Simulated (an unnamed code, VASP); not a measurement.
## PbO in two plane-wave programs

One calculation is typed for both programs; each brings its own data sets and cutoff. How far apart do they land? The cell is generated by rule, not measured, and may not be a known phase. The cell is taken from a series of runs on this material, whose earlier steps may have relaxed or scaled it; both programs get it as it stands.

Method: plane waves, with VASP 6.6.1 beside it; relaxation of cell and atoms at PBEsol, in the unnamed code.

The structure was built from a prototype and need not be the compound's stable phase.

## (1) The structure

The structure is hexagonal, space group P6_3mc (No. 186). The conventional cell has a = 3.557 Å, b = 3.557 Å, c = 6.952 Å, α = 90.00°, β = 90.00°, γ = 120.00°. Nearest to Pb lie 3 O at 2.33 Å. Nearest to O lie 3 Pb at 2.33 Å. Farther neighbours and most contacts between anions are not listed.

## (2) the unnamed code: relaxation of cell and atoms, PBEsol

The unnamed code runs on its default PAW (the set named soft_2) files.

The relaxed volume is the usual yardstick between codes: its relative difference is about their pressure difference at one cell divided by the bulk modulus.

input.yaml

```yaml
crystal:
  lattice:
    - [3.557100214, 0.0, 0.0]
    - [-1.778550107, 3.0805391491, 0.0]
    - [0.0, 0.0, 6.9522855124]
  atoms:
    - { symbol: Pb, position: [0.0, 0.0, 0.012965404] }
    - { symbol: Pb, position: [0.0, 0.0, 0.512965404] }
    - { symbol: O, position: [0.3333333333, 0.6666666667, 0.1724166765] }
    - { symbol: O, position: [0.6666666667, 0.3333333333, 0.6724166765] }
kpoints:
  mp_grid: { grid: [9, 9, 4] }
hamiltonian:
  xc: pbesol
scf:
  occupations: { method: fixed }
output:
  forces: true
  stress: true
  eigenvalues: true
relax:
  adjacent_minimum: "off"
  f_tol: 0.001
  max_steps: 60
  cell: { stress_tol: 0.01 }
```

Launch:

```
> dft run input.yaml --threads 4 --pin off --max-ram 7168MiB --backend cpu --events-out ev --progress --plain --runs-dir out
```

Numbers of over 12 decimals in the logs are rounded to 6 here.

Log:

```text
Engine: dft, aarch64-unknown-linux-gnu
Pseudopotentials: kind: paw
Pseudopotential: Pb, paw, valence charge 14, recommended cutoff 420 eV (normal), Pb.paw
Pseudopotential: O, paw, valence charge 6, recommended cutoff 420 eV (normal), O.paw
Functional definition: PBEsol
  exchange = pbesol_x
  correlation = pbesol_c
Crystal: 4 atoms, lattice volume = 76.182 Å³
Basis set: ecut = 420 eV, 1469 PW (Γ), exchange–correlation on 48×48×96 points (8 copies of the dense FFT grid, shifted against one another)
Bands: 24, of which v1, the nominal top of the filled ones, is band 20 counted from 1 (19 counted from 0)
Symmetry: 12 space group operations
Space group: P63mc (ITA 186), of the structure as read, at distance tolerance 4.2e-5 Å
k-points: 36 of 324 (time reversal used)
Non-local potential: Pb, projectors of the file, l = 0: 2, l = 1: 2, l = 2: 2, l = 3: 2
Non-local potential: O, projectors of the file, l = 0: 2, l = 1: 2, l = 2: 1
PAW form: soft (Blöchl's): semilocal exchange-correlation on the pseudo side does not see the compensation charge
PAW frozen core: Pb, regenerated for the run's functional, and the local potential with it (the file was generated under x = pbe(κ = 0.804, μ = 0.219515), c = pbe(β = 0.066725))
PAW frozen core: O, regenerated for the run's functional, and the local potential with it (the file was generated under x = pbe(κ = 0.804, μ = 0.219515), c = pbe(β = 0.066725))
PAW one-centre angular grid: Pb, 590 points (default); XC on 64 Gauss nodes
PAW one-centre angular grid: O, 110 points (default); XC on 64 Gauss nodes
Initial density: superposition of atomic densities (neutral atoms: chi_scale 0, normalization atom), corrected by the library's trained network
Initial wavefunctions: pseudopotential atomic-orbital guess
Functional: x = pbesol(κ = 0.804, μ = 0.123457), c = pbesol(β = 0.046)
SCF iter   1: F=—  HF=-24630.185134 eV  |F-HF|=—  |Δ(HF+E_count)|=         —  Δρ=1.85e-2  dr2=2.59e-1  ethr=1.77e-3  ⟨swp⟩=5.0  Hψ=3242  notcnv=0  defer=70
preconditioner: auto → Resta (q_TF=auto, 2.451 Å⁻¹)  ε∞=4.2  [insulator: Δε(μ)=0.582 eV  Ē_g=15.069 eV  n_scr=22 (ndim 8)  ℏωp=26.9 eV  f_vac=0.022  ε∞_Penn≈4.2]
SCF iter   2: F=—  HF=-24630.146620 eV  |F-HF|=—  |Δ(HF+E_count)|=   3.85e-2  Δρ=9.67e-3  dr2=5.48e-2  ethr=6.48e-4  ⟨swp⟩=2.0  Hψ=1444  notcnv=0  defer=70
SCF iter   3: F=—  HF=-24630.135370 eV  |F-HF|=—  |Δ(HF+E_count)|=   1.13e-2  Δρ=1.72e-3  dr2=1.16e-3  ethr=1.37e-4  ⟨swp⟩=2.0  Hψ=1147  notcnv=0  defer=72
SCF iter   4: F=—  HF=-24630.135205 eV  |F-HF|=—  |Δ(HF+E_count)|=   1.65e-4  Δρ=3.13e-4  dr2=9.91e-5  ethr=2.89e-6  ⟨swp⟩=2.1  Hψ=1586  notcnv=0  defer=72
SCF iter   5: F=—  HF=-24630.135224 eV  |F-HF|=—  |Δ(HF+E_count)|=   1.95e-5  Δρ=7.36e-5  dr2=3.39e-6  ethr=2.48e-7  ⟨swp⟩=2.0  Hψ=1119  notcnv=0  defer=64
SCF iter   6: F=—  HF=-24630.135225 eV  |F-HF|=—  |Δ(HF+E_count)|=   5.70e-7  Δρ=2.19e-5  dr2=4.24e-7  ethr=8.47e-9  ⟨swp⟩=2.5  Hψ=1450  notcnv=0  defer=64
SCF iter   7: F=-24630.135225 eV  HF=-24630.135225 eV  |F-HF|=2.57e-8  |Δ(HF+E_count)|=   9.29e-8  Δρ=7.00e-6  dr2=4.76e-8  ethr=2.50e-10  ⟨swp⟩=8.2  Hψ=4570  notcnv=0
SCF 1 converged in 7 iterations: F = -24630.135225 eV  dr2 = 4.76e-8
  greatest PAW one-centre occupation: 0.981 electrons in one spin orbital (limit 2), on the Pb atom at site 0 (counted from 0), in its partial waves of l = 2
relax step   1: F+E_penalty+E_count = -24630.13522488 eV  Δ(F+E_penalty+E_count) = +0.000e0 eV  max|allowed force component| = 8.186e-4 eV/Å  Δτ_max = 0.0000 Å  P = +0.001 GPa  Ω = 76.182 Å³  (7 SCF iters, dr2 threshold 1.00e-7 eV, accepted)
Initial density: handed on by an earlier stage of this run
Initial wavefunctions: pseudopotential atomic-orbital guess (no wavefunctions were taken with the density)
iter 1 solved again at ethr=1.21e-7 eV; its pass at ethr=3.10e-3 eV (dr2=4.83e-5 eV) is discarded
SCF iter   1: F=—  HF=-24630.135200 eV  |F-HF|=—  |Δ(HF+E_count)|=         —  Δρ=5.88e-6  dr2=3.46e-8  ethr=1.21e-7  ⟨swp⟩=4.0  Hψ=5883  notcnv=0  defer=72
preconditioner: auto → Resta (q_TF=auto, 2.451 Å⁻¹)  ε∞=4.2  [insulator: Δε(μ)=0.770 eV  Ē_g=15.098 eV  n_scr=22 (ndim 8)  ℏωp=26.9 eV  f_vac=0.020  ε∞_Penn≈4.2]
SCF iter   2: F=—  HF=-24630.135225 eV  |F-HF|=—  |Δ(HF+E_count)|=   2.46e-5  Δρ=2.87e-6  dr2=7.34e-9  ethr=8.64e-11  ⟨swp⟩=3.0  Hψ=1771  notcnv=0  defer=71
SCF iter   3: F=—  HF=-24630.135225 eV  |F-HF|=—  |Δ(HF+E_count)|=   2.36e-9  Δρ=1.38e-6  dr2=2.19e-9  ethr=1.83e-11  ⟨swp⟩=2.1  Hψ=1175  notcnv=0  defer=71
SCF iter   4: F=—  HF=-24630.135225 eV  |F-HF|=—  |Δ(HF+E_count)|=   1.14e-9  Δρ=7.80e-7  dr2=5.52e-10  ethr=5.47e-12  ⟨swp⟩=2.0  Hψ=1150  notcnv=0  defer=71
SCF iter   5: F=—  HF=-24630.135225 eV  |F-HF|=—  |Δ(HF+E_count)|=  1.46e-10  Δρ=3.47e-7  dr2=7.42e-11  ethr=1.38e-12  ⟨swp⟩=2.1  Hψ=1330  notcnv=0  defer=71
SCF iter   6: F=—  HF=-24630.135225 eV  |F-HF|=—  |Δ(HF+E_count)|=  3.64e-12  Δρ=5.90e-8  dr2=2.40e-12  ethr=1.00e-12  ⟨swp⟩=1.0  Hψ=864  notcnv=0  defer=71
SCF iter   7: F=-24630.135225 eV  HF=-24630.135225 eV  |F-HF|=1.46e-11  |Δ(HF+E_count)|=  3.64e-12  Δρ=9.08e-9  dr2=6.94e-14  ethr=1.00e-12  ⟨swp⟩=9.8  Hψ=4814  notcnv=0
SCF 2 converged in 7 iterations: F = -24630.135225 eV  dr2 = 6.94e-14
relax step   2: F+E_penalty+E_count = -24630.13522490 eV  Δ(F+E_penalty+E_count) = -2.507e-8 eV  max|allowed force component| = 8.280e-4 eV/Å  Δτ_max = 0.0000 Å  P = +0.001 GPa  Ω = 76.182 Å³  stress off target by 6.03e-3 GPa  SCF on the basis re-selected at this cell (its energy is not comparable with the rows above)  (7 SCF iters)
basis re-selected at this cell: Δ(F+E_penalty+E_count) = -2.507e-8 eV, ΔP = +0.000 GPa vs the last step (what re-selecting the basis moved, of the pressure what is left beyond the Pulay correction that the steps carried, after the strain that the cell walked since its last selection, with what the two solves' SCF thresholds leave and, on support functions, any second-order correction that the steps lacked; it is no m [...]
SCF converged after 7 iterations
Free energy (F): -24630.135225 eV
Harris-Foulkes:  -24630.135225 eV  (|F-HF|=1.46e-11)
Internal energy: -24630.135225 eV  (E = F + TS)
E sigma→0 (E₀):  -24630.135225 eV
Fermi energy:    9.007750 eV
--- Per-component energies (eV) ---
  E_band       = -89.564844
  E_kinetic    = 922.641936
  E_local      = -2733.635203  (includes V_loc(G=0)·N_el)
  E_nonlocal   = 801.627952
  E_hartree    = 1054.366122
  E_xc         = -584.021388
  E_vxc        = -452.546048  (∫ρ·V_xc dr)
  E_paw        = -20812.423238  (= ΣΔE_a)
  E_vpaw       = -736.390496  (= ΣTr[D̂ρ^β])
  E_aug_tail   = 0.004772  (compensation charges beyond the density's cutoff)
  E_ewald      = -3278.890987
  E_core_change = 0.194809  (= ΣΔE_core)
  E_smearing   = -0.000000  (= −TS)
  E_closure    = 0.000000  (closes the sum)
  Σ components = -24630.135225   (vs F -24630.135225, Δ=0.00e0)
--- Forces (eV/Å), atoms counted from 1 ---
  atom   1  Pb     0.00000000     0.00000000     0.00082803
  atom   2  Pb     0.00000000    -0.00000000     0.00082803
  atom   3  O      0.00000000    -0.00000000    -0.00082801
  atom   4  O      0.00000000     0.00000000    -0.00082801
  max |Σ_I F_I| component: 3.15e-8 eV/Å
--- Stress (GPa, compression-positive) ---
       -0.001347      -0.000000       0.000000
        0.000000      -0.001347       0.000000
        0.000000       0.000000       0.006027
  P = ⅓ Tr σ = 0.0011 GPa (0.011 kbar)
--- Band table (eV; the first three rows and the last of 36) ---
  k-point 0: bands = [... 16 lower, 6.8041, 6.9997, 6.9997, 8.1228, 10.1110, 14.3866, 15.9255, 15.9255]
  k-point 1: bands = [... 16 lower, 6.9045, 6.9718, 6.9718, 7.8403, 10.6604, 13.4824, 16.0549, 16.0549]
  k-point 2: bands = [... 16 lower, 6.9036, 6.9036, 7.3360, 7.3360, 11.9346, 11.9346, 16.4107, 16.4107]
  k-point 35: bands = [... 16 lower, 6.3986, 6.3986, 8.0267, 8.0267, 11.3552, 11.3552, 13.4167, 13.4167]
--- Relaxed structure (1 steps of the walk, 1 accepted, 1 SCFs on fresh bases) ---
  F+E_penalty+E_count = -24630.13522490 eV   max|allowed force component| = 8.280e-4 eV/Å   (the final SCF, on the basis selected at the relaxed cell)
  cell:  # Å, volume = 76.1817 Å³
    - [3.557100, 0.0, 0.0]
    - [-1.778550, 3.080539, 0.0]
    - [0.0, 0.0, 6.9522855124]
  atoms:
    - { symbol: Pb, position: [0.0, 0.0, 0.012965404] }
    - { symbol: Pb, position: [0.0, 0.0, 0.512965404] }
    - { symbol: O, position: [0.333333, 0.666667, 0.1724166765] }
    - { symbol: O, position: [0.666667, 0.333333, 0.6724166765] }
```

The job ended after 4.1 s (4 threads of Arm Neoverse V1, shared host).

In the SCF lines HF is the Harris–Foulkes energy and dr2 the Hartree energy of the density residual, in eV; the loop may stop once dr2 is under the threshold and the program's other checks hold. Hψ counts applications of the Hamiltonian.

## (3) VASP: relaxation of cell and atoms, PBEsol

The same cell, functional and mesh now go to VASP, with its own data sets and cutoff.

Lines of VASP's logs that name or quote its potential files are left out.

INCAR

```
SYSTEM = PbO
PREC = Accurate
ENCUT = 600
EDIFF = 1E-07
NELM = 120
ISMEAR = 0
SIGMA = 0.01
LREAL = .FALSE.
ALGO = Normal
GGA = PS
NBANDS = 26
LORBIT = 11
LWAVE = .FALSE.
LCHARG = .FALSE.
ISIF = 3
IBRION = 2
NSW = 80
EDIFFG = -0.005
LASPH = .TRUE.
GGA_COMPAT = .FALSE.
NELMIN = 4
EFERMI = MIDGAP
KPAR = 2
```

POSCAR

```
PbO
1.0
    3.5571000000      0.0000000000      0.0000000000
   -1.7785500000      3.0805390000      0.0000000000
    0.0000000000      0.0000000000      6.9522860000
Pb O
2 2
Direct
    0.0000000000      0.0000000000      0.0129653757
    0.0000000000      0.0000000000      0.5129653757
    0.3333333874      0.6666667749      0.1724166699
    0.6666666126      0.3333332251      0.6724166699
```

KPOINTS

```
Automatic mesh
0
Gamma
9 9 4
0 0 0
```

The projector-augmented-wave data sets are Pb_d and O (PBE family, release 64).

Launch:

```
> mpirun -np 2 vasp_std
```

Log:

```text
[banner, memory and clock lines left out]
running    2 mpi-ranks, on    1 nodes
 distrk:  each k-point on    1 cores,    2 groups
 distr:  one band on    1 cores,    1 groups

 POSCAR found type information on POSCAR PbO
 POSCAR found :  2 types and       4 ions
|                                                                             |
|               ----> ADVICE to this user running VASP <----                  |
|                                                                             |
|     You enforced a specific xc type in the INCAR file but a different       |
|     [... a line on the potential file left out ...]
|     I HOPE YOU KNOW WHAT YOU ARE DOING!                                     |
|                                                                             |

 LDA part: xc-table for (Slater+PW92), standard interpolation
 POSCAR, INCAR and KPOINTS ok, starting setup
 FFT: planning ... GRIDC
 FFT: planning ... GRID_SOFT
 FFT: planning ... GRID
 WAVECAR not read
 entering main loop
       N       E                     dE             d eps       ncg     rms          rms(c)
DAV:   1     0.494137815943E+03    0.49414E+03   -0.21751E+04  1872   0.204E+03
DAV:   2     0.415331249288E+02   -0.45260E+03   -0.44001E+03  1932   0.506E+02
DAV:   3    -0.227709794374E+02   -0.64304E+02   -0.62997E+02  2382   0.202E+02
DAV:   4    -0.258745141048E+02   -0.31035E+01   -0.30875E+01  2180   0.458E+01
DAV:   5    -0.259714317404E+02   -0.96918E-01   -0.96873E-01  2284   0.863E+00    0.112E+01
DAV:   6    -0.225219702021E+02    0.34495E+01   -0.23835E+01  2874   0.382E+01    0.627E+00
DAV:   7    -0.221475830988E+02    0.37439E+00   -0.31969E+00  2472   0.143E+01    0.243E+00
DAV:   8    -0.221290354031E+02    0.18548E-01   -0.76572E-01  1946   0.601E+00    0.123E+00
DAV:   9    -0.221090200645E+02    0.20015E-01   -0.78380E-02  2562   0.222E+00    0.281E-01
DAV:  10    -0.221101627802E+02   -0.11427E-02   -0.11741E-02  2180   0.712E-01    0.733E-02
DAV:  11    -0.221101779191E+02   -0.15139E-04   -0.24221E-04  2808   0.120E-01    0.540E-02
DAV:  12    -0.221101556968E+02    0.22222E-04   -0.12885E-04  2804   0.971E-02    0.118E-02
DAV:  13    -0.221101546215E+02    0.10753E-05   -0.12201E-05  2342   0.269E-02    0.325E-03
DAV:  14    -0.221101548727E+02   -0.25117E-06   -0.16724E-06  2248   0.120E-02    0.106E-03
DAV:  15    -0.221101547092E+02    0.16349E-06   -0.23454E-07  1334   0.533E-03    0.241E-04
DAV:  16    -0.221101546719E+02    0.37258E-07   -0.44569E-08   944   0.235E-03
   1 F= -.22110155E+02 E0= -.22110155E+02  d E =-.221102E+02
[...]
2 F= -.22110254E+02 E0= -.22110254E+02  d E =-.991082E-04
[...]
3 F= -.22110267E+02 E0= -.22110267E+02  d E =-.112045E-03
[...]
4 F= -.22110335E+02 E0= -.22110335E+02  d E =-.680780E-04
[...]
5 F= -.22110464E+02 E0= -.22110464E+02  d E =-.197373E-03
[...]
6 F= -.22110379E+02 E0= -.22110379E+02  d E =-.112370E-03
 curvature:  11.26 expect dE= 0.863E-03 dE for cont linesearch  0.453E-03
 ZBRENT: bracketing found
 ZBRENT: interpolating
 opt :   2.4852  next Energy=   -22.110487 (dE=-0.220E-03)
 bond charge predicted
       N       E                     dE             d eps       ncg     rms          rms(c)
DAV:   1    -0.221153263469E+02   -0.49472E-02   -0.39787E-01  2500   0.660E+00    0.432E-01
DAV:   2    -0.221113296705E+02    0.39967E-02   -0.18834E-02  2152   0.144E+00    0.143E-01
DAV:   3    -0.221106036598E+02    0.72601E-03   -0.22236E-03  2448   0.849E-01    0.659E-02
DAV:   4    -0.221104930217E+02    0.11064E-03   -0.74389E-04  2700   0.317E-01    0.196E-02
DAV:   5    -0.221104892695E+02    0.37522E-05   -0.66444E-05  2546   0.913E-02    0.774E-03
DAV:   6    -0.221104874281E+02    0.18414E-05   -0.81465E-06  2770   0.419E-02    0.285E-03
DAV:   7    -0.221104872545E+02    0.17361E-06   -0.15915E-06  2696   0.137E-02    0.845E-04
DAV:   8    -0.221104873049E+02   -0.50410E-07   -0.83540E-08  1004   0.400E-03
   7 F= -.22110487E+02 E0= -.22110487E+02  d E =-.220588E-03
 curvature:  -0.56 expect dE=-0.448E-06 dE for cont linesearch -0.140E-07
 trial: gam=-0.05284 g(F)=  0.783E-07 g(S)=  0.722E-06 ort = 0.312E-05 (trialstep = 0.836E+00)
 search vector abs. value=  0.156E-05
 reached required accuracy - stopping structural energy minimisation
```

Parts of OUTCAR (step 3):

```text
ion  position               nearest neighbor table
   1  0.000  0.000  0.013-   3 2.33   3 2.33   3 2.33   2 3.48   2 3.48
   2  0.000  0.000  0.513-   4 2.33   4 2.33   4 2.33   1 3.48   1 3.48
   3  0.333  0.667  0.172-   1 2.33   1 2.33   1 2.33
   4  0.667  0.333  0.672-   2 2.33   2 2.33   2 2.33

  LATTYP: Found a hexagonal cell.
 ALAT       =     3.5571000000
 C/A-ratio  =     1.9544814596

 Subroutine GETGRP returns: Found 12 space group operations
 (whereof  6 operations were pure point group operations)

The static configuration has the point symmetry C_3v.
 The point group associated with its full space group is C_6v.

 Found     36 irreducible k-points:

   k-points           NKPTS =     36   k-points in BZ     NKDIM =     36   number of bands    NBANDS=     26

   dimension x,y,z NGX =    28 NGY =   28 NGZ =   56
   dimension x,y,z NGXF=    56 NGYF=   56 NGZF=  112

   ENCUT  =  600.0 eV  44.10 Ry    6.64 a.u.   7.10  7.10 13.89*2*pi/ulx,y,z

   NELECT =      40.0000    total number of electrons

 k-points in reciprocal lattice and weights: Automatic mesh
   0.00000000  0.00000000  0.00000000       0.003
   0.11111111  0.00000000  0.00000000       0.019
   0.22222222  0.00000000  0.00000000       0.019
   0.33333333  0.00000000  0.00000000       0.019
   0.44444444  0.00000000  0.00000000       0.019
   0.11111111  0.11111111  0.00000000       0.019
   0.22222222  0.11111111  0.00000000       0.037
   0.33333333  0.11111111  0.00000000       0.037
   0.44444444  0.11111111  0.00000000       0.019
[...]
0.33333333  0.22222222  0.50000000       0.037
   0.33333333  0.33333333  0.50000000       0.006

 average (electrostatic) potential at core
       1 -90.8609       2 -90.8609       3 -69.0037       4 -69.0037

 E-fermi :   5.8691

 k-point     1 :       0.0000    0.0000    0.0000
  band No.  band energies     occupation
    ...
     16       3.2871      2.00000
     17       3.2871      2.00000
     18       3.4897      2.00000
     19       3.4897      2.00000
     20       4.6115      2.00000
     21       6.5901      0.00000
     22      10.9330      0.00000
     23      12.3805      0.00000
     24      12.3805      0.00000
     25      13.5571      0.00000
    ...

 k-point     2 :       0.1111    0.0000    0.0000
  band No.  band energies     occupation
    ...
     16       3.1761      2.00000
     17       3.1790      2.00000
     18       3.4036      2.00000
     19       3.4346      2.00000
     20       5.1736      2.00000
     21       6.6871      0.00000
     22      10.8001      0.00000
     23      11.5691      0.00000
     24      12.2961      0.00000
     25      12.4048      0.00000
    ...

 k-point     3 :       0.2222    0.0000    0.0000
  band No.  band energies     occupation
    ...
     16       2.9108      2.00000
     17       3.0899      2.00000
     18       3.2941      2.00000
     19       3.7122      2.00000
     20       5.2236      2.00000
     21       7.1939      0.00000
     22       9.3785      0.00000
     23      10.5115      0.00000
     24      11.8713      0.00000
     25      12.4276      0.00000
    ...

  Total       -0.0046787     -0.0046787     -0.0040093     -0.0000000      0.0000000      0.0000000
  in kB       -0.0987472     -0.0987472     -0.0846200     -0.0000000      0.0000000      0.0000000
  external PRESSURE =      -0.0940382 kB  Pullay stress =       0.0000000 kB

  energy-cutoff  :      600.00
  volume of cell :       75.91
      direct lattice vectors                 reciprocal lattice vectors
     3.557303076 -0.000000000  0.000000000     0.281111836  0.162299992  0.000000000
    -1.778651538  3.080714869  0.000000000     0.000000000  0.324599985  0.000000000
    -0.000000000 -0.000000000  6.926844162    -0.000000000 -0.000000000  0.144365887

 POSITION                                       TOTAL-FORCE (eV/Angst)
 -----------------------------------------------------------------------------------
     -0.00000     -0.00000      0.08380         0.000000      0.000000      0.000637
     -0.00000     -0.00000      3.54722         0.000000      0.000000      0.000637
     -0.00000      2.05381      1.20032        -0.000000     -0.000000     -0.000637
      1.77865      1.02690      4.66374        -0.000000      0.000000     -0.000637
 -----------------------------------------------------------------------------------
    total drift:                               -0.000000     -0.000000      0.000393

  FREE ENERGIE OF THE ION-ELECTRON SYSTEM (eV)
  ---------------------------------------------------
  free  energy   TOTEN  =       -22.1104873049 eV

  energy  without entropy=      -22.1104873049  energy(sigma->0) =      -22.11048730

 reached required accuracy - stopping structural energy minimisation

 total charge
# of ion       s       p       d       tot
------------------------------------------
    1        1.436   0.574   9.863  11.874
    2        1.436   0.574   9.863  11.874
    3        1.580   3.305   0.000   4.884
    4        1.580   3.305   0.000   4.884
--------------------------------------------------
tot          6.032   7.758  19.727  33.516

[... 3 further parts left out ...]
```

CONTCAR:

```
PbO
   1.00000000000000
     3.5573030763587168   -0.0000000000000000    0.0000000000000000
    -1.7786515381793584    3.0807148692915796    0.0000000000000000
    -0.0000000000000000   -0.0000000000000000    6.9268441624416690
  Pb              O
     2     2
Direct
     0.0000000000000000    0.0000000000000000    0.0120974579338559
     0.0000000000000000    0.0000000000000000    0.5120974579338559
     0.3333333874000033    0.6666667749000013    0.1732845876661449
     0.6666666125999967    0.3333332250999987    0.6732845876661450
```

The gap is read on the k-mesh alone, so it is an upper bound where the band edges lie off the mesh. The PAW data sets were made with PBE, which is usual practice but a small mismatch for other functionals. The run keeps the 12 symmetry operations of its start, so it cannot find a distortion of lower symmetry.

(Part 1 of 2 ends here.)

[Lines on the potential files, build, host, timing and source positions are cut from VASP's logs without a mark.]

[Logs are printed without paths, hosts, clocks, repeated set-up lines and the standing remarks that a program may print on its own settings, such as how far it seeks lower states.]

[Hosts, paths, dates, database ids (printed as entryN), source tags and the programs' standing remarks are cut or masked in the printed files.]
